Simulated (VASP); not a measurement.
# CsBeH3 (Pm-3m) in VASP: single point with PBE

Aim: the single point of CsBeH3 with PBE.

Everything below comes from runs of VASP 6.6.1. Logs are shortened: lines on timing, memory, paths and dates and some standing lists are left out, and cuts for length are marked.

## (1) The cell of the first run

Symmetry: Pm-3m, No. 221, cubic system. The conventional cell has a = 3.943 Å, b = 3.943 Å, c = 3.943 Å, α = 90.00°, β = 90.00°, γ = 90.00°. Cs (site symmetry m-3m) has 12 H at 2.79 Å and 8 Be at 3.42 Å within 3.7 Å. Within 2.6 Å of Be (site symmetry m-3m) lie 6 H at 1.97 Å. Within 2.6 Å of H (site symmetry 4/mmm) lie 2 Be at 1.97 Å.

## (2) Single point, PBE

INCAR

```
PREC     = Accurate       # precision mode
ENCUT    = 600            # plane-wave cutoff, eV
EDIFF    = 1E-6           # SCF threshold, eV
ISMEAR   = -1             # smearing method
SIGMA    = 0.1            # smearing width, eV
LREAL    = F              # projectors in reciprocal space
LASPH    = T              # aspherical terms in the spheres
NELM     = 120            # most SCF steps
ALGO     = Normal         # electronic algorithm
ISIF     = 2              # what is computed and relaxed
LWAVE    = F              # write WAVECAR
LCHARG   = F              # write CHGCAR
GGA      = PE             # functional
NBANDS   = 15             # bands
GGA_COMPAT= F
```

KPOINTS

```
regular mesh
0
Gamma
  8 8 8
```

POSCAR

```
CsBeH3
1.0
    3.9433471084      0.0000000000      0.0000000000
    0.0000000000      3.9433471084      0.0000000000
    0.0000000000      0.0000000000      3.9433471084
Cs Be H
1 1 3
Direct
    0.5000000000      0.5000000000      0.5000000000
    0.0000000000      0.0000000000      0.0000000000
    0.0000000000      0.0000000000      0.5000000000
    0.5000000000      0.0000000000      0.0000000000
    0.0000000000      0.5000000000      0.0000000000
```

Potentials or basis: VASP PAW PBE potentials, release 64 (Cs_sv, Be, H).

Command:

```
cat potpaw_PBE.64/Cs_sv/POTCAR potpaw_PBE.64/Be/POTCAR potpaw_PBE.64/H/POTCAR > POTCAR
mpirun -np 1 vasp_std > vasp.out
```

OUTCAR:

```text
PREC = Accurate
   ENCUT = 600
   EDIFF = 1E-6
   ISMEAR = -1
   LREAL = F
   LASPH = T
   NELM = 120
   ISIF = 2
   GGA = PE

 ion  position               nearest neighbor table
   1  0.500  0.500  0.500-
   2  0.000  0.000  0.000-
   3  0.000  0.000  0.500-
   4  0.500  0.000  0.000-
   5  0.000  0.500  0.000-

  LATTYP: Found a simple cubic cell.
 ALAT       =     3.9433471084

  Lattice vectors:

 A1 = (   3.9433471084,   0.0000000000,   0.0000000000)
 A2 = (   0.0000000000,   3.9433471084,   0.0000000000)
 A3 = (   0.0000000000,   0.0000000000,   3.9433471084)

Analysis of symmetry for initial positions (statically):
=====================================================================
 Subroutine PRICEL returns:
 Original cell was already a primitive cell.

 Routine SETGRP: Setting up the symmetry group for a
 simple cubic supercell.

 Subroutine GETGRP returns: Found 48 space group operations
 (whereof 48 operations were pure point group operations)
 out of a pool of 48 trial point group operations.

The static configuration has the point symmetry O_h .

Analysis of symmetry for dynamics (positions and initial velocities):
=====================================================================
 Subroutine PRICEL returns:
 Original cell was already a primitive cell.

 Routine SETGRP: Setting up the symmetry group for a
 simple cubic supercell.

 Subroutine GETGRP returns: Found 48 space group operations
 (whereof 48 operations were pure point group operations)
 out of a pool of 48 trial point group operations.

The dynamic configuration has the point symmetry O_h .

 Subroutine INISYM returns: Found 48 space group operations
 (whereof 48 operations are pure point group operations),
 and found     1 'primitive' translations

----------------------------------------------------------------------------------------

                                     Primitive cell

  volume of cell :      61.3190

  direct lattice vectors                    reciprocal lattice vectors
     3.943347108  0.000000000  0.000000000     0.253591675  0.000000000  0.000000000
     0.000000000  3.943347108  0.000000000     0.000000000  0.253591675  0.000000000
[... 95 lines left out ...]
   IBRION =     -1    ionic relax: 0-MD 1-quasi-New 2-CG
   NFREE  =      0    steps in history (QN), initial steepest desc. (CG)
   ISIF   =      2    stress and relaxation
   ISYM   =      2    0-nonsym 1-usesym 2-fastsym
   POTIM  = 0.5000    time-step for ionic-motion
   TEBEG  =    0.0;   TEEND  =   0.0 temperature during run
   PSTRESS=    0.0 pullay stress
   NELECT =      14.0000    total number of electrons
   NUPDOWN=      -1.0000    fix difference up-down
   EMIN   =  10.00;   EMAX   =-10.00  energy-range for DOS
   EFERMI =   0.00;   METHOD = LEGACY
   ISMEAR =    -1;   SIGMA  =   0.10  broadening in eV -4-tet -1-fermi 0-gaus
   EFERMI_NEDOS =   21; number of points for ismear=-14 and -15
   IALGO  =     38    algorithm
   IMIX   =      4    mixing-type and parameters
     AMIX     =   0.40;   BMIX     =  1.00
     AMIX_MAG =   1.60;   BMIX_MAG =  1.00
  volume/ion in A,a.u.               =      12.26        82.76
  Fermi-wavevector in a.u.,A,eV,Ry     =   1.000582  1.890825 13.621656  1.001163
  Thomas-Fermi vector in A             =   2.132947
   LORBIT       =      0    0 simple, 1 ext, 2 COOP (PROOUT), +10 PAW based schemes
   GGA     = PE    functional components
   LHFCALC =     F    Hartree Fock is set to
   AEXX    =    0.0000 exact exchange contribution
   IVDW    =     0    specifies the selected vdW correction
   LEPSILON=     F    determine dielectric tensor
   LRPA    =     F    only Hartree local field effects (RPA)
 non-spin polarized calculation
  energy-cutoff  :      600.00
  volume of cell :       61.32
 maximum number of plane-waves:      2103
 NGX is ok and might be reduce to    32
   NGX = 15   NGY = 15   NGZ = 15

 number of electron      13.9999999 magnetization

 Free energy of the ion-electron system (eV)
  ---------------------------------------------------
  ext. energy  EPLUGINS =         0.00000000
  ---------------------------------------------------
  free energy    TOTEN  =       -13.48192333 eV

  energy without entropy =      -13.47999667  energy(sigma->0) =      -13.48096000

 E-fermi :   1.4400     XC(G=0):  -9.3178

 val. band max:        1.3793303615   @ k =   0.5000   0.5000   0.5000
 cond. band min:       1.7690282911   @ k =   0.5000   0.5000   0.3750
 fundamental gap:      0.3896979296
 Fermi energy:         1.4399574373

 k-point     1 :       0.0000    0.0000    0.0000
  band No.  band energies     occupation
      1     -18.7244      2.00000
      2      -5.1558      2.00000
      3      -5.1558      2.00000
      4      -5.1558      2.00000
      5      -4.2562      2.00000
      6       0.5730      1.99966
      7       0.5730      1.99966
      8       5.4752      0.00000
      9       5.4752      0.00000
     10       5.4752      0.00000
     11       9.1056      0.00000
     12       9.1056      0.00000
     13      10.8792      0.00000
     14      10.8792      0.00000
[... 401 lines left out ...]
      2      -6.7163      2.00000
      3      -6.3999      2.00000
      4      -5.0281      2.00000
      5      -2.2718      2.00000
      6      -0.3696      2.00000
      7      -0.2519      2.00000
      8       4.2111      0.00000
      9       6.3364      0.00000
     10       7.3799      0.00000
     11       8.4068      0.00000
     12       8.8233      0.00000
     13      10.9065      0.00000
     14      11.4297      0.00000
     15      12.1648      0.00000

 [... further k-points ...]
[... 5 lines left out ...]
  --------------------------------------------------------------------------------------
  -------------------------------------------------------------------------------------
  Total        0.0775271      0.0775271      0.0775271      0.0000000     -0.0000000      0.0000000
  in kB        2.0256721      2.0256721      2.0256721      0.0000000     -0.0000000      0.0000000
  external PRESSURE =       2.0256721 kB  Pullay stress =       0.0000000 kB

 VOLUME and BASIS-vectors are now :
 -----------------------------------------------------------------------------
  energy-cutoff  :      600.00
  volume of cell :       61.32
      direct lattice vectors                 reciprocal lattice vectors
     3.943347108  0.000000000  0.000000000     0.253591675  0.000000000  0.000000000
     0.000000000  3.943347108  0.000000000     0.000000000  0.253591675  0.000000000
     0.000000000  0.000000000  3.943347108     0.000000000  0.000000000  0.253591675

 POSITION                                       TOTAL-FORCE (eV/Angst)
 -----------------------------------------------------------------------------------
      1.97167      1.97167      1.97167         0.000000      0.000000      0.000000
      0.00000      0.00000      0.00000         0.000000      0.000000      0.000000
      0.00000      0.00000      1.97167         0.000000      0.000000      0.000000
      1.97167      0.00000      0.00000         0.000000      0.000000      0.000000
      0.00000      1.97167      0.00000         0.000000      0.000000      0.000000
 -----------------------------------------------------------------------------------
    total drift:                                0.000000     -0.000000     -0.000000

  FREE ENERGIE OF THE ION-ELECTRON SYSTEM (eV)
  ---------------------------------------------------
  free  energy   TOTEN  =       -13.4819233250 eV

  energy  without entropy=      -13.4799966673  energy(sigma->0) =      -13.48096000
```

OSZICAR:

```text
N       E                     dE             d eps       ncg     rms          rms(c)
DAV:   1     0.547298670316E+02    0.54730E+02   -0.63263E+03  1050   0.881E+02
DAV:   2    -0.963301593272E+01   -0.64363E+02   -0.59408E+02  1440   0.140E+02
DAV:   3    -0.141648981493E+02   -0.45319E+01   -0.45187E+01  1393   0.429E+01
DAV:   4    -0.141997707865E+02   -0.34873E-01   -0.34869E-01  1218   0.420E+00
DAV:   5    -0.141999272056E+02   -0.15642E-03   -0.15642E-03  1393   0.303E-01    0.448E+00
DAV:   6    -0.136172029866E+02    0.58272E+00   -0.29882E-01  1337   0.358E+00    0.210E+00
DAV:   7    -0.134764137339E+02    0.14079E+00   -0.47878E-01  1379   0.393E+00    0.446E-01
DAV:   8    -0.134824644333E+02   -0.60507E-02   -0.48731E-02  1288   0.126E+00    0.206E-01
DAV:   9    -0.134821000911E+02    0.36434E-03   -0.25490E-03  1338   0.365E-01    0.824E-02
DAV:  10    -0.134819188572E+02    0.18123E-03   -0.40111E-04  1295   0.140E-01    0.205E-02
DAV:  11    -0.134819241290E+02   -0.52718E-05   -0.51415E-05  1456   0.412E-02    0.905E-03
DAV:  12    -0.134819233250E+02    0.80395E-06   -0.25490E-06  1230   0.992E-03
   1 F= -.13481923E+02 E0= -.13480960E+02  d E =-.192666E-02
```

stdout:

```text
POSCAR found type information on POSCAR CsBeH
 POSCAR found :  3 types and       5 ions
 scaLAPACK will be used
 LDA part: xc-table for (Slater+PW92), standard interpolation
 POSCAR, INCAR and KPOINTS ok, starting setup
 FFT: planning ... GRIDC
 FFT: planning ... GRID_SOFT
 FFT: planning ... GRID
 WAVECAR not read
 entering main loop
```

It took 18 s on 1 thread of Intel Xeon 8481C, shared host; peak memory 0.2 GiB.

Results:

- Free energy: -13.4819 eV
- Pressure: 0.2 GPa
- Band gap on the k mesh: 0.10 eV (least direct gap 3.10 eV)

Caveat: spin-orbit coupling is left out, which moves the levels of the heavy elements.

The gap in the log of VASP goes by the Fermi energy; the results here count the filled bands.